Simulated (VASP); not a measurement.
# Sr2MgAl3: Ti into a neighbouring Al vacancy, part 2 of 5

Wanted: the minimum-energy path in Sr2MgAl3 for this move: Ti into a neighbouring Al vacancy. The start is a cell from a database of measured crystal structures.

VASP 6.6.1, plane waves and PAW; the level of theory is named at each step.

Still holding for the runs below: The k-mesh is coarse for a metal.

So far. Step 2 (Relax the host): The run ended after 12 ionic steps, 1.092 eV below its first step, once forces and stress met EDIFFG = -0.03. Step 2 (Relax the host): An edge changed by 6 % against the database cell. In a metal the coarse mesh may share the blame. The relaxed cell has a = 6.029, c = 9.549 Å (conventional setting).

## (3) Relax the host again, on a new basis

Level of this step: PBE; plane waves and PAW (Sr_sv, Al, Mg) (VASP).

The volume changed by more than 5 %, so the plane waves of the start no longer fit; a second relaxation removes that error.

Contents of INCAR:

```
SYSTEM = Sr2MgAl3
PREC = Normal
ENCUT = 350
EDIFF = 1E-05
NELM = 120
ISMEAR = 1
SIGMA = 0.15
LREAL = Auto
ALGO = Fast
GGA = PE
NBANDS = 43
LORBIT = 11
LWAVE = .FALSE.
LCHARG = .FALSE.
NCORE = 3
LASPH = .TRUE.
IBRION = 2
NSW = 30
ISIF = 3
EDIFFG = -0.03
POTIM = 0.4
```

Contents of POSCAR:

```
Sr2MgAl3
1.0
    6.0290786776      0.0000000000      0.0000000000
   -3.0145393388      5.2213352963      0.0000000000
    0.0000000000      0.0000000000      9.5491039971
Sr Al Mg
4 6 2
Direct
    0.6666666667      0.3333333333      0.9318812931
    0.3333333333      0.6666666667      0.4318812931
    0.6666666667      0.3333333333      0.5681187069
    0.3333333333      0.6666666667      0.0681187069
    0.6525483081      0.8262741540      0.7500000000
    0.8262741540      0.1737258460      0.2500000000
    0.1737258460      0.3474516919      0.7500000000
    0.3474516919      0.1737258460      0.2500000000
    0.1737258460      0.8262741540      0.7500000000
    0.8262741540      0.6525483081      0.2500000000
    0.0000000000      0.0000000000      0.5000000000
    0.0000000000      0.0000000000      0.0000000000
```

Contents of KPOINTS:

```
Automatic mesh
0
Gamma
3 3 2
0 0 0
```

PAW data sets: Sr_sv, Al and Mg (PBE family, release 64).

Command:

```sh
mpirun -np 3 vasp_std
```

The log of the run:

```text
[... set-up lines as in an earlier step ...]
 entering main loop
       N       E                     dE             d eps       ncg     rms          rms(c)
DAV:   1     0.265279091071E+03    0.26528E+03   -0.21345E+04   516   0.898E+02
DAV:   2    -0.910855759371E+01   -0.27439E+03   -0.26602E+03   614   0.224E+02
DAV:   3    -0.324278153938E+02   -0.23319E+02   -0.23001E+02   725   0.489E+01
DAV:   4    -0.340365694740E+02   -0.16088E+01   -0.16009E+01   776   0.118E+01
DAV:   5    -0.340848277242E+02   -0.48258E-01   -0.48246E-01   720   0.207E+00    0.352E+01
RMM:   6    -0.338268183948E+02    0.25801E+00   -0.35717E-01   519   0.192E+00    0.206E+01
RMM:   7    -0.337673692994E+02    0.59449E-01   -0.50815E-01   566   0.268E+00    0.710E-01
RMM:   8    -0.337590270477E+02    0.83423E-02   -0.88408E-02   586   0.920E-01    0.287E-01
RMM:   9    -0.337617205140E+02   -0.26935E-02   -0.26307E-02   696   0.399E-01    0.243E-01
RMM:  10    -0.337625177188E+02   -0.79720E-03   -0.79306E-03   760   0.182E-01    0.169E-01
RMM:  11    -0.337626371843E+02   -0.11947E-03   -0.22318E-03   668   0.123E-01    0.425E-02
RMM:  12    -0.337627601571E+02   -0.12297E-03   -0.12370E-03   662   0.682E-02    0.311E-02
RMM:  13    -0.337627970827E+02   -0.36926E-04   -0.37909E-04   537   0.382E-02    0.241E-02
RMM:  14    -0.337628141353E+02   -0.17053E-04   -0.15785E-04   510   0.285E-02    0.885E-03
RMM:  15    -0.337628217348E+02   -0.75995E-05   -0.70532E-05   466   0.192E-02
   1 F= -.33762822E+02 E0= -.33760837E+02  d E =-.337628E+02
 curvature:   0.00 expect dE= 0.000E+00 dE for cont linesearch  0.000E+00
 trial: gam= 0.00000 g(F)=  0.110E-04 g(S)=  0.945E-04 ort = 0.000E+00 (trialstep = 0.100E+01)
 search vector abs. value=  0.106E-03
 reached required accuracy - stopping structural energy minimisation
```

Wall time 10 s (3 MPI ranks of AMD EPYC 7R43, shared host); peak memory 0.33 GiB.

From OUTCAR (step 3):

```text
  LATTYP: Found a hexagonal cell.
 ALAT       =     6.0290786776
 C/A-ratio  =     1.5838413309

 Found      6 irreducible k-points:

   dimension x,y,z NGX =    28 NGY =   28 NGZ =   48
   dimension x,y,z NGXF=    56 NGYF=   56 NGZF=   96

   ENCUT  =  350.0 eV  25.72 Ry    5.07 a.u.   9.20  9.20 14.57*2*pi/ulx,y,z

   NELECT =      62.0000    total number of electrons

 E-fermi :   4.0826

 k-point     1 :       0.0000    0.0000    0.0000
  band No.  band energies     occupation
    ...
     28       2.6415      2.00000
     29       2.9435      2.00000
     30       2.9435      2.00000
     31       3.3206      2.00000
     32       3.3206      2.00000
     33       4.2401     -0.05906
     34       4.8262     -0.00000
     35       4.8262     -0.00000
     36       5.1625     -0.00000
     37       5.7051     -0.00000
    ...

 k-point     2 :       0.3333    0.0000    0.0000
  band No.  band energies     occupation
    ...
     28       3.6346      2.00020
     29       3.7585      2.00920
     30       3.8496      2.05041
     31       3.9750      1.93185
     32       4.0894      0.92354
     33       4.5296     -0.00021
     34       4.6426     -0.00000
     35       5.0142     -0.00000
     36       5.7149     -0.00000
     37       5.8469     -0.00000
    ...

  Total       -0.0685484     -0.0685484      0.1414090     -0.0000000     -0.0000000     -0.0000000
  in kB       -0.3653532     -0.3653532      0.7536897     -0.0000000     -0.0000000     -0.0000000
  external PRESSURE =       0.0076611 kB  Pullay stress =       0.0000000 kB

  energy-cutoff  :      350.00
  volume of cell :      300.60
      direct lattice vectors                 reciprocal lattice vectors
     6.029078678  0.000000000  0.000000000     0.165862821  0.095760945  0.000000000
    -3.014539339  5.221335296  0.000000000     0.000000000  0.191521889  0.000000000
     0.000000000  0.000000000  9.549103997     0.000000000  0.000000000  0.104721867

 POSITION                                       TOTAL-FORCE (eV/Angst)
 -----------------------------------------------------------------------------------
      3.01454      1.74045      8.89863         0.000000      0.000000     -0.001427
     -0.00000      3.48089      4.12408         0.000000      0.000000     -0.001427
      3.01454      1.74045      5.42502         0.000000      0.000000      0.001427
     -0.00000      3.48089      0.65047         0.000000      0.000000      0.001427
      1.44343      4.31425      7.16183         0.005894      0.003403     -0.000000
      4.45797      0.90708      2.38728         0.005894     -0.003403     -0.000000
      0.00000      1.81416      7.16183         0.000000     -0.006806     -0.000000
      1.57111      0.90708      2.38728        -0.005894     -0.003403     -0.000000
     -1.44343      4.31425      7.16183        -0.005894      0.003403     -0.000000
      3.01454      3.40717      2.38728        -0.000000      0.006806     -0.000000
      0.00000      0.00000      4.77455         0.000000      0.000000     -0.000000
      0.00000      0.00000      0.00000         0.000000      0.000000     -0.000000
 -----------------------------------------------------------------------------------
    total drift:                                0.000000      0.000000      0.000000

  FREE ENERGIE OF THE ION-ELECTRON SYSTEM (eV)
  ---------------------------------------------------
  free  energy   TOTEN  =       -33.7628217348 eV

  energy  without entropy=      -33.7568679771  energy(sigma->0) =      -33.76083715

 total charge
# of ion       s       p       d       tot
------------------------------------------
    1        2.028   5.751   0.273   8.052
    2        2.028   5.751   0.273   8.052
    3        2.028   5.751   0.273   8.052
    4        2.028   5.751   0.273   8.052
    5        0.433   0.333   0.000   0.767
    6        0.433   0.333   0.000   0.767
    7        0.433   0.333   0.000   0.767
    8        0.433   0.333   0.000   0.767
    9        0.433   0.333   0.000   0.767
   10        0.433   0.333   0.000   0.767
   11        0.193   0.154   0.013   0.360
   12        0.193   0.154   0.013   0.360
--------------------------------------------------
tot         11.100  25.310   1.119  37.529

[... 4 parts as in an earlier step ...]

[... 7 further parts left out ...]
```

Little changed from the start: no atom moved by 0.005 Å and no cell edge by 0.1 %.

This step gave:

| Item | Value |
| --- | --- |
| electronic cycles | 15 |
| free energy (TOTEN) | -33.76 eV |
| energy at zero smearing | -33.76 eV |
| Fermi energy | 4.083 eV |

The start already met the threshold, so nothing moved.

(Part 2 of 5 ends here.)

[Lines on the potential files, build, host, timing and source positions are cut from VASP's logs without a mark.]

[Logs are printed without paths, hosts, clocks, repeated set-up lines and the standing remarks that a program may print on its own settings, such as how far it seeks lower states.]

[Hosts, paths, dates, database ids (printed as entryN), source tags and the programs' standing remarks are cut or masked in the printed files.]

[Runs that stopped without an error message from VASP are left out.]
